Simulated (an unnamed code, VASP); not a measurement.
# TaN: VASP beside the unnamed code, part 2 of 2

One calculation is typed for both programs; each brings its own data sets. How far apart do they land? The cell is generated by rule, not measured, and may not be a known phase. The cell is taken from a series of runs on this material, whose earlier steps may have relaxed, scaled, displaced or heated it; both programs get it as it stands.

VASP 6.6.1 and the unnamed code.

So far: The starting structure; VASP: zone-centre phonons, LDA.

### Step 3. The unnamed code: zone-centre phonons, LDA

Level of this step: the unnamed code beside VASP: Kohn-Sham DFT, plane waves, LDA (unnamed code).

The unnamed code runs on its PAW soft_1 files.

The same cell, functional (in two slightly different forms), mesh and smearing now go to the unnamed code, which takes its cutoff from its data sets.

input.yaml reads:

```yaml
crystal:
  lattice:
    - [4.347488802, 0.0, 0.0]
    - [0.0, 4.347488802, 0.0]
    - [0.0, 0.0, 4.347488802]
  atoms:
    - { symbol: "N", position: [0.5, 0.5, 0.5] }
    - { symbol: "N", position: [0.0, 0.0, 0.5] }
    - { symbol: "N", position: [0.0, 0.5, 0.0] }
    - { symbol: "N", position: [0.5, 0.0, 0.0] }
    - { symbol: Ta, position: [0.0, 0.0, 0.0] }
    - { symbol: Ta, position: [0.5, 0.5, 0.0] }
    - { symbol: Ta, position: [0.5, 0.0, 0.5] }
    - { symbol: Ta, position: [0.0, 0.5, 0.5] }
kpoints:
  mp_grid: { grid: [10, 10, 10] }
hamiltonian:
  xc: lda
  pseudopotentials: { kind: paw, paw: { folder: soft_1 }, xc_functional: pbe }
scf:
  occupations: { method: methfessel_paxton, width: 0.2 }
output:
  eigenvalues: true
phonons:
  method: dfpt
```

Run with:

```sh
$ dft run input.yaml --threads 4 --pin off --max-ram 16384MiB --backend cpu --events-out ev --progress --plain --runs-dir out
```

Numbers of over 12 decimals in the logs are rounded to 6 here.

What it wrote:

```text
Engine: dft, aarch64-unknown-linux-gnu
Pseudopotentials: kind: paw
Pseudopotential: N, paw, valence charge 5, recommended cutoff 420 eV (normal), soft_1/N.paw
Pseudopotential: Ta, paw, valence charge 13, recommended cutoff 420 eV (normal), soft_1/Ta.paw
Functional definition: SPW92
  exchange = slater_x
  correlation = pw_c
Crystal: 8 atoms, lattice volume = 82.170 Å³
Basis set: ecut = 420 eV, 1575 PW (Γ), exchange–correlation on 60×60×60 points (8 copies of the dense FFT grid, shifted against one another)
Bands: 44, of which v1, the nominal top of the filled ones, is band 36 counted from 1 (35 counted from 0)
Symmetry: 192 space group operations
k-points: 126 of 1000 (irreducible under 8 space group operations, time reversal used)
Non-local potential: N, projectors of the file, l = 0: 2, l = 1: 2, l = 2: 1
Non-local potential: Ta, projectors of the file, l = 0: 3, l = 1: 2, l = 2: 2, l = 3: 1
PAW form: soft (Blöchl's): semilocal exchange-correlation on the pseudo side does not see the compensation charge
PAW frozen core: N, regenerated for the run's functional, and the local potential with it (the file was generated under x = pbe(κ = 0.804, μ = 0.219515), c = pbe(β = 0.066725))
PAW frozen core: Ta, regenerated for the run's functional, and the local potential with it (the file was generated under x = pbe(κ = 0.804, μ = 0.219515), c = pbe(β = 0.066725))
PAW one-centre angular grid: N, 110 points (default); XC on 64 Gauss nodes
PAW one-centre angular grid: Ta, 590 points (default); XC on 64 Gauss nodes
Initial density: superposition of atomic densities (chi_scale 0.1, normalization cell, long waves kept (reshape's long-wave potential 0.00 eV rms))
Initial wavefunctions: pseudopotential atomic-orbital guess
Functional: x = slater, c = lda
SCF iter   1: F=—  HF=-40238.377167 eV  |F-HF|=—  |Δ(HF+E_count)|=         —  Δρ=5.12e-2  dr2=2.22e0  ethr=3.10e-3  ⟨swp⟩=4.6  Hψ=20411  notcnv=0
preconditioner: auto → Kerker (q_TF=auto, 2.669 Å⁻¹)  [metal: Δε(μ)=0.055 eV  Ē_g=10.165 eV  σ=0.200 eV  W_gap=0.22  n_scr=26 (ndim 8)  ℏωp=25.9 eV  f_vac=0.000  D(μ)=2.77/eV (n_scr^D=18)]
SCF iter   2: F=—  HF=-40237.917295 eV  |F-HF|=—  |Δ(HF+E_count)|=   4.60e-1  S|Δr|=    0.00e0  Δρ=2.46e-2  dr2=2.13e-1  ethr=3.08e-3  ⟨swp⟩=2.0  Hψ=9282  notcnv=0  defer=207
SCF iter   3: F=—  HF=-40237.886403 eV  |F-HF|=—  |Δ(HF+E_count)|=   3.09e-2  S|Δr|=    0.00e0  Δρ=1.08e-2  dr2=4.06e-2  ethr=2.96e-4  ⟨swp⟩=1.0  Hψ=5333  notcnv=0  defer=207
SCF iter   4: F=—  HF=-40237.878606 eV  |F-HF|=—  |Δ(HF+E_count)|=   7.80e-3  S|Δr|=    0.00e0  Δρ=9.61e-4  dr2=7.13e-4  ethr=5.64e-5  ⟨swp⟩=1.1  Hψ=5451  notcnv=0  defer=207
SCF iter   5: F=—  HF=-40237.878539 eV  |F-HF|=—  |Δ(HF+E_count)|=   6.69e-5  S|Δr|=    0.00e0  Δρ=3.12e-4  dr2=8.71e-5  ethr=9.90e-7  ⟨swp⟩=2.0  Hψ=7819  notcnv=0  defer=207
SCF iter   6: F=—  HF=-40237.878505 eV  |F-HF|=—  |Δ(HF+E_count)|=   3.40e-5  S|Δr|=    0.00e0  Δρ=5.99e-5  dr2=2.97e-6  ethr=1.21e-7  ⟨swp⟩=2.0  Hψ=7681  notcnv=0  defer=207
SCF iter   7: F=—  HF=-40237.878505 eV  |F-HF|=—  |Δ(HF+E_count)|=   5.65e-7  S|Δr|=    0.00e0  Δρ=5.59e-6  dr2=1.73e-8  ethr=4.12e-9  ⟨swp⟩=2.2  Hψ=8179  notcnv=0  defer=207
SCF iter   8: F=—  HF=-40237.878505 eV  |F-HF|=—  |Δ(HF+E_count)|=   1.70e-9  S|Δr|=    0.00e0  Δρ=6.40e-7  dr2=1.48e-10  ethr=2.40e-11  ⟨swp⟩=2.1  Hψ=8799  notcnv=0  defer=207
SCF iter   9: F=-40237.878505 eV  HF=-40237.878505 eV  |F-HF|=1.46e-11  |Δ(HF+E_count)|=  3.64e-11  S|Δr|=    0.00e0  Δρ=7.23e-8  dr2=1.92e-12  ethr=1.00e-12  ⟨swp⟩=10.6  Hψ=27574  notcnv=0
SCF 1 converged in 9 iterations: F = -40237.878505 eV  dr2 = 1.92e-12
  greatest PAW one-centre occupation: 0.999 electrons in one spin orbital (limit 2), on the Ta atom at site 7 (counted from 0), in its partial waves of l = 0
DFPT response loops at Γ: preconditioner auto → Kerker (q_TF=auto, 2.669 Å⁻¹) (partly filled bands, converged f_vac=0.000); β = 1.00, the filter's whole step (`scf.mixing.beta` (0.50) is not read by the response loops under this deck's `scf.mixing.preconditioner`; to damp them name `kerker` or `kerker_dos`, under which they read `scf.mixing.beta`, and type it under 1.00, their step now; both keys bind the ground state too); Broyden in place of MSR1
SCF converged after 9 iterations
Stability not checked: this state was not tested for a lower state beside it, because cold or Methfessel-Paxton smearing, or corrected tetrahedra, fill the levels in a way that the test cannot read (fill_not_monotonic; see scf.lower_state_search)
Free energy (F): -40237.878505 eV
Harris-Foulkes:  -40237.878505 eV  (|F-HF|=1.46e-11)
Internal energy: -40237.878337 eV  (E = F + TS)
E sigma→0 (E₀):  -40237.878463 eV
Entropy (-TS):   -0.000168 eV (-0.021 meV/atom)
Fermi energy:    22.008006 eV
Step filling:    the computed levels leave a gap of 0.0000 eV = 0.0 smearing widths at the electron count; against every level under it full and every level over it empty, smearing changes F+E_penalty+E_count by +1.912 meV and its σ→0 estimate by +1.954 meV
--- Per-component energies (eV) ---
  E_band       = -154.556820
  E_kinetic    = 2110.211158
  E_local      = -2206.909125  (includes V_loc(G=0)·N_el)
  E_nonlocal   = 121.923568
  E_hartree    = 791.677696
  E_xc         = -1518.042244
  E_vxc        = -1247.277702  (∫ρ·V_xc dr)
  E_paw        = -32707.541941  (= ΣΔE_a)
  E_vpaw       = -515.863468  (= ΣTr[D̂ρ^β])
  E_aug_tail   = 0.003414  (compensation charges beyond the density's cutoff)
  E_ewald      = -6830.557027
  E_core_change = 1.356164  (= ΣΔE_core)
  E_smearing   = -0.000168  (= −TS)
  E_closure    = 0.000000  (closes the sum)
  Σ components = -40237.878505   (vs F -40237.878505, Δ=0.00e0)
--- Band table (eV; the first three rows and the last of 126) ---
  k-point 0: bands = [... 32 lower, 18.1273, 18.1273, 18.1273, 19.7991, 19.7991, 19.7991, 22.0415, 22.0415, ... 4 higher]
  k-point 1: bands = [... 32 lower, 17.7610, 17.9309, 17.9309, 19.6674, 20.1311, 20.1311, 22.0852, 22.5957, ... 4 higher]
  k-point 2: bands = [... 32 lower, 17.5847, 18.5740, 18.5740, 19.3103, 20.8733, 20.8733, 22.2141, 23.3075, ... 4 higher]
  k-point 125: bands = [... 32 lower, 24.0124, 24.0124, 24.0124, 24.0124, 24.0124, 24.0124, 24.0124, 24.0124, ... 4 higher]
--- Phonons (Γ-DFPT): 2 representative perturbations + reference, on 126 of 1000 k-points (Σ response iterations 6) ---
  k mesh reduced under 8 symmetry operations, with k and −k counted as one. Each operation leaves every solved perturbation unchanged. A smaller set is not used because it would not reduce the number of displacements times k-points to solve
  ASR residual: 2.635e-5 → 0.000e0 eV/Å²; symmetrization residual: 7.484e-6 eV/Å²
  ASR residual per site (eV/Å²): 2.63e-5 2.63e-5 2.63e-5 2.63e-5 1.02e-5 1.02e-5 1.02e-5 1.02e-5
  Γ frequencies (cm⁻¹): -284.79 -284.79 -284.79 -72.67 -72.67 -72.67 -72.67 -72.67 -72.67 0.00 0.00 0.00 425.42 425.42 425.42 451.52 451.52 451.52 470.80 470.80 470.80 470.80 470.80 470.80
  non-analytic LO–TO correction: not included (Born effective charges unavailable; polar crystals: no LO–TO splitting at Γ)
```

Wall time 41 s (4 threads of Arm Neoverse V1, shared host); peak memory 1.6 GiB.

In the SCF lines HF is the Harris–Foulkes energy and dr2 the Hartree energy of the density residual, in eV; the loop may stop once dr2 is under the threshold and the program's other checks hold. Hψ counts applications of the Hamiltonian.

### Step 4. Differences

Known differences besides the potentials themselves: the two LDA forms differ slightly; the data sets hold 72 valence electrons in the unnamed code (on its PAW soft_1 files) and 64 in VASP; the cutoff is 420 eV in the unnamed code and 600 eV in VASP; VASP's log shows a relativistic correction to its local exchange, the unnamed code's none. Total energies have different zeros and are not compared.

The two programs side by side:

| quantity | unnamed code | VASP | difference |
| --- | --- | --- | --- |
| optical mode 1 to 3 (imaginary, printed as negative) (cm⁻¹) | -284.8 | -285.3 | +0.5 |
| optical mode 4 to 9 (imaginary, printed as negative) (cm⁻¹) | -72.7 | -75.1 | +2.4 |
| optical mode 10 to 12 (cm⁻¹) | 425.4 | 427.8 | -0.56 % |
| optical mode 13 to 15 (cm⁻¹) | 451.5 | 458.3 | -1.47 % |
| optical mode 16 to 21 (cm⁻¹) | 470.8 | 475.6 | -1.00 % |

Modes are paired by rising frequency, not by their patterns, so a pair may set unlike modes beside each other; they are those without the splitting of longitudinal modes.

### Step 5. What came out

```yaml
r_m_s_difference_of_the_optical_zone_centre_modes_each_program_s_sorted_by_frequency_zone_centre_phonons_lda: 3.9 cm⁻¹
difference_in_optical_mode_13_to_15_zone_centre_phonons_lda: -1.5 %
```

**Reading.** The r.m.s. difference of the optical zone-centre modes, each program's sorted by frequency is 3.9 cm⁻¹ (zone-centre phonons, LDA). The data sets hold unlike numbers of valence electrons (72 in the unnamed code and 64 in VASP), so part of the differences may come from the potentials. Among the rows given in per cent, the largest difference of the zone-centre phonons, LDA pair is in optical mode 13 to 15, -1.5 %. How closely two codes agree says nothing of how well the functional describes the real material.

[Lines on the potential files, build, host, timing and source positions are cut from VASP's logs without a mark.]

[Logs are printed without paths, hosts, clocks, repeated set-up lines and the standing remarks that a program may print on its own settings, such as how far it seeks lower states.]

[Hosts, paths, dates, database ids (printed as entryN), source tags and the programs' standing remarks are cut or masked in the printed files.]

[VASP runs that did not converge can be left out without a line of their own.]
